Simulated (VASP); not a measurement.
These are RPA correlation on PBE orbitals, VASP's PBE PAW potentials (set 64) (plane waves; VASP) values and carry that method's errors.

VASP input:

### POSCAR
```
Si
1
    0.0000000000     2.7860640000     2.7860640000
    2.7860640000     0.0000000000     2.7860640000
    2.7860640000     2.7860640000     0.0000000000
Si
2
Direct
  0.0000000000   0.0000000000   0.0000000000
  0.2500000000   0.2500000000   0.2500000000
```

File KPOINTS:
```
Regular mesh
0
G
  4 4 4
```

### INCAR
```
ALGO = ACFDT
ENCUT = 350
ENCUTGW = 220
GGA = PE
ISMEAR = 0
LASPH = .TRUE.
LCHARG = .FALSE.
LREAL = .FALSE.
LWAVE = .FALSE.
NBANDS = 649
NOMEGA = 12
PREC = Normal
SIGMA = 0.01
SYSTEM = Si
```

POTCAR, in this order: Si_GW (PBE.64 set). Program: vasp_std. Read from the step before: WAVECAR, WAVEDER.

The run wrote:

**OSZICAR**
```
energies w=
    0.000    0.206    0.000    0.675    0.000    1.335    0.000    2.392
    0.000    4.206    0.000    7.448    0.000   13.408    0.000   24.677
    0.000   46.649    0.000   91.308    0.000  189.782    0.000  475.729
NQ=   1    0.0000    0.0000    0.0000,
 performed       1970000 updates of chi_q(r,r)
NQ=   2    0.2500    0.0000    0.0000,
 performed       3940000 updates of chi_q(r,r)
NQ=   3    0.5000    0.0000    0.0000,
 performed       5910000 updates of chi_q(r,r)
NQ=   4    0.2500    0.2500    0.0000,
 performed       7880000 updates of chi_q(r,r)
NQ=   5    0.5000    0.2500    0.0000,
 performed       9850000 updates of chi_q(r,r)
NQ=   6   -0.2500    0.2500    0.0000,
 performed      11820000 updates of chi_q(r,r)
NQ=   7    0.5000    0.5000    0.0000,
 performed      13790000 updates of chi_q(r,r)
NQ=   8   -0.2500    0.5000    0.2500,
 performed      15760000 updates of chi_q(r,r)
```

File OUTCAR:
```


      cutoff energy     smooth cutoff   RPA   correlation   Hartree contr. to MP2
---------------------------------------------------------------------------------
            220.000           176.000      -11.9835584424      -21.3948582367
            209.524           167.619      -11.9596356556      -21.3697906913
            199.547           159.637      -11.9341491969      -21.3430499478
            190.044           152.035      -11.9066523251      -21.3141598696
            180.995           144.796      -11.8770454977      -21.2830104800
            172.376           137.901      -11.8456131189      -21.2498834329
            164.167           131.334      -11.8113544549      -21.2137037206
            156.350           125.080      -11.7748068133      -21.1750215819
  linear regression
  converged value                          -12.2952267993      -21.7232148077
```
(Selected blocks of OUTCAR.)

The mesh is coarse, so the correlation energy is not converged in k-points.

The compound is Si in the diamond structure. This cell is one point of a volume scan, at 1.08 of the reference volume. The k-mesh is coarse (spacing up to 0.49 per Å, 2π included), so the numbers may not be converged in it.
